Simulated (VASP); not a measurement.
OSZICAR of a VASP run on Mg2Ge (antifluorite):

File OSZICAR:
```
       N       E                     dE             d eps       ncg     rms          rms(c)
DAV:   1     0.756986449150E+02    0.75699E+02   -0.88308E+03   446   0.220E+03
DAV:   2    -0.189363776538E+00   -0.75888E+02   -0.73509E+02   431   0.407E+02
DAV:   3    -0.950131686981E+01   -0.93120E+01   -0.92787E+01   511   0.999E+01
DAV:   4    -0.975306777831E+01   -0.25175E+00   -0.25170E+00   476   0.172E+01
DAV:   5    -0.975912493300E+01   -0.60572E-02   -0.60570E-02   546   0.279E+00    0.334E+00
DAV:   6    -0.931822620496E+01    0.44090E+00   -0.58186E-01   511   0.385E+00    0.172E+00
DAV:   7    -0.922132931083E+01    0.96897E-01   -0.30786E-01   521   0.396E+00    0.508E-01
DAV:   8    -0.922012386310E+01    0.12054E-02   -0.20158E-02   491   0.225E+00    0.115E-01
DAV:   9    -0.921983192464E+01    0.29194E-03   -0.14524E-03   506   0.711E-01    0.289E-02
DAV:  10    -0.921981984088E+01    0.12084E-04   -0.11626E-04   471   0.948E-02    0.862E-03
DAV:  11    -0.921982159593E+01   -0.17550E-05   -0.10229E-05   481   0.417E-02    0.525E-03
DAV:  12    -0.921982120455E+01    0.39138E-06   -0.34062E-06   471   0.206E-02
   1 F= -.72167486E+01 E0= -.72165071E+01  d E =-.721675E+01
       N       E                     dE             d eps       ncg     rms          rms(c)
DAV:   1    -0.107422010491E+02   -0.15224E+01   -0.19824E+01   511   0.752E+01    0.746E+00
DAV:   2    -0.946588907102E+01    0.12763E+01   -0.24756E+00   486   0.321E+01    0.353E+00
DAV:   3    -0.914995838852E+01    0.31593E+00   -0.29575E-01   506   0.857E+00    0.122E+00
DAV:   4    -0.910827102380E+01    0.41687E-01   -0.26663E-02   476   0.247E+00    0.402E-01
DAV:   5    -0.910808926500E+01    0.18176E-03   -0.55301E-04   486   0.362E-01    0.144E-01
DAV:   6    -0.910802195230E+01    0.67313E-04   -0.10086E-04   451   0.130E-01    0.295E-02
DAV:   7    -0.910802226433E+01   -0.31203E-06   -0.10372E-05   486   0.167E-02    0.741E-03
DAV:   8    -0.910802066408E+01    0.16002E-05   -0.32514E-06   351   0.335E-02    0.161E-03
DAV:   9    -0.910802062714E+01    0.36939E-07   -0.59180E-08   218   0.264E-03
   2 F= -.72916457E+01 E0= -.72912687E+01  d E =-.748971E-01
       N       E                     dE             d eps       ncg     rms          rms(c)
DAV:   1    -0.921058427655E+01   -0.10256E+00   -0.86299E-01   516   0.184E+01    0.139E+00
DAV:   2    -0.916254678716E+01    0.48037E-01   -0.82091E-02   496   0.517E+00    0.701E-01
DAV:   3    -0.915001011227E+01    0.12537E-01   -0.15422E-02   506   0.199E+00    0.217E-01
DAV:   4    -0.914850657509E+01    0.15035E-02   -0.11032E-03   491   0.530E-01    0.763E-02
DAV:   5    -0.914845828805E+01    0.48287E-04   -0.38249E-05   486   0.750E-02    0.257E-02
DAV:   6    -0.914845738710E+01    0.90095E-06   -0.43422E-06   371   0.399E-02
   3 F= -.72967331E+01 E0= -.72963414E+01  d E =-.799845E-01
```

Question: Which electronic solver shows in the log?

Answer: It is blocked Davidson (ALGO = Normal, or the opening steps of other solvers). The INCAR had ALGO = Normal.

Question: Can the final energy be trusted as converged?

Answer: The calculation finished and met its thresholds. It stopped with EDIFF = 1E-6, NELM = 100, NSW = 40 and EDIFFG = -0.02 after 3 ionic steps (PBEsol GGA, plane waves, VASP's PBE PAW potentials (set 64)). Energy and stress use the plane-wave basis of the starting cell.

The compound is Mg2Ge in the antifluorite structure. This run relaxes it under an external pressure of 5 GPa. Symmetry was kept, so distortions that lower it aren't found.
